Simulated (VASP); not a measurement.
Calculation: PBEsol GGA, VASP's PBE PAW potentials (set 64) (plane waves; VASP).

Input for VASP

INCAR:
```
! general
SYSTEM   =  Zn4O2S2
PREC     =  Accurate
ENCUT    =  520
LREAL    =  .False.
LASPH    =  .True.
ICHARG   =  11

! electronic loop
EDIFF    =  1E-7
NELM     =  100
ALGO     =  Normal
LMAXMIX  =  4

! smearing
ISMEAR   =  0
SIGMA    =  0.05

! functional
GGA      =  PS

! output
LWAVE    =  .False.
LCHARG   =  .False.
LORBIT   =  11
```

**POSCAR**
```
Zn4O2S2
1
    1.7659797982    -3.0587668807    -0.0000000000
    1.7659797982     3.0587668807     0.0000000000
    0.0000000000     0.0000000000    11.3704565865
Zn S O
4 2 2
Direct
  0.6666670000   0.3333330000   0.2520383727
  0.3333330000   0.6666670000   0.9652150991
  0.6666670000   0.3333330000   0.7512651512
  0.3333330000   0.6666670000   0.5374735016
  0.6666670000   0.3333330000   0.4545386445
  0.3333330000   0.6666670000   0.1695612120
  0.6666670000   0.3333330000   0.9232942385
  0.3333330000   0.6666670000   0.7106137805
```

### KPOINTS
```
k-points along high-symmetry lines
10
Line-mode
Reciprocal
  0.000000   0.000000   0.000000 ! GAMMA
  0.500000   0.000000   0.000000 ! M

  0.500000   0.000000   0.000000 ! M
  0.333333   0.333333   0.000000 ! K

  0.333333   0.333333   0.000000 ! K
  0.000000   0.000000   0.000000 ! GAMMA

  0.000000   0.000000   0.000000 ! GAMMA
  0.000000   0.000000   0.500000 ! A

  0.000000   0.000000   0.500000 ! A
  0.500000   0.000000   0.500000 ! L

  0.500000   0.000000   0.500000 ! L
  0.333333   0.333333   0.500000 ! H

  0.333333   0.333333   0.500000 ! H
  0.000000   0.000000   0.500000 ! A

  0.500000   0.000000   0.500000 ! L
  0.500000   0.000000   0.000000 ! M

  0.333333   0.333333   0.500000 ! H
  0.333333   0.333333   0.000000 ! K
```

POTCAR, in this order: Zn S O (PBE.64 set). Program: vasp_std. Read from the step before: CHGCAR.

Output

**OSZICAR**
```
       N       E                     dE             d eps       ncg     rms          rms(c)
DAV:   1     0.651093940560E+03    0.65109E+03   -0.34805E+04  7740   0.224E+03
DAV:   2     0.636426922966E+02   -0.58745E+03   -0.57183E+03  7780   0.508E+02
DAV:   3    -0.273880675041E+02   -0.91031E+02   -0.89030E+02  8474   0.176E+02
DAV:   4    -0.320711199110E+02   -0.46831E+01   -0.46458E+01  9247   0.400E+01
DAV:   5    -0.321411328158E+02   -0.70013E-01   -0.69884E-01  9127   0.480E+00
DAV:   6    -0.321427559406E+02   -0.16231E-02   -0.16224E-02  9081   0.696E-01
DAV:   7    -0.321428131579E+02   -0.57217E-04   -0.57205E-04  9262   0.118E-01
DAV:   8    -0.321428151614E+02   -0.20035E-05   -0.20031E-05  9136   0.215E-02
DAV:   9    -0.321428152458E+02   -0.84354E-07   -0.84677E-07  7563   0.405E-03
   1 F= -.32142815E+02 E0= -.32139868E+02  d E =-.589382E-02
```

OUTCAR:
```
 val. band max:        2.5744203062   @ k =   0.0000   0.0000   0.0000

 cond. band min:       2.6877753240   @ k =   0.0000   0.0000   0.1667



 k-point     1 :       0.0000    0.0000    0.0000
  band No.  band energies     occupation
      1     -15.9265      2.00000
      2     -15.3748      2.00000
      3     -11.4096      2.00000
      4     -10.8600      2.00000
      5      -4.5760      2.00000
      6      -4.4142      2.00000
      7      -4.3655      2.00000
      8      -4.3655      2.00000
      9      -4.2970      2.00000
     10      -4.2970      2.00000
     11      -4.1663      2.00000
     12      -4.1663      2.00000
     13      -4.0431      2.00000
     14      -4.0250      2.00000
     15      -4.0250      2.00000
     16      -3.8081      2.00000
     17      -3.8081      2.00000
     18      -3.7392      2.00000
     19      -3.6446      2.00000
     20      -3.6446      2.00000
     21      -3.2928      2.00000
     22      -3.2928      2.00000
     23      -3.2446      2.00000
     24      -3.1513      2.00000
     25      -3.1513      2.00000
     26      -1.0686      2.00000
     27      -0.9767      2.00000
     28       0.3331      2.00000
     29       0.3331      2.00000
     30       0.8704      2.00000
     31       0.8704      2.00000
     32       1.4311      2.00000
     33       2.0994      2.00000
     34       2.0994      2.00000
     35       2.4440      2.00000
     36       2.5744      1.63613
     37       2.5744      1.63592
     38       4.8865      0.00000
     39       6.3969      0.00000
     40       6.8655      0.00000
     41       8.1668      0.00000
     42       9.5602      0.00000
     43       9.5678      0.00000

 k-point     2 :       0.0556    0.0000    0.0000
  band No.  band energies     occupation
      1     -15.9165      2.00000
      2     -15.3688      2.00000
      3     -11.3828      2.00000
      4     -10.8367      2.00000
      5      -4.5720      2.00000
      6      -4.4158      2.00000
...
```

The density is held fixed in this step, so its total energy and stress have no physical meaning.

The band edges printed at the top of the OUTCAR excerpt don't mark a true gap. The 72 electrons would fill 36 bands, but bands 36 and 37 meet at Γ and are both partly filled there, so PBEsol gives no gap for this cell. Semilocal functionals like PBEsol tend to underestimate gaps, so this doesn't show that the material would be metallic.

The structure was generated: Zn4O2S2 was put into an ordered model structure (P3m1), which need not be its known phase. It was relaxed first.
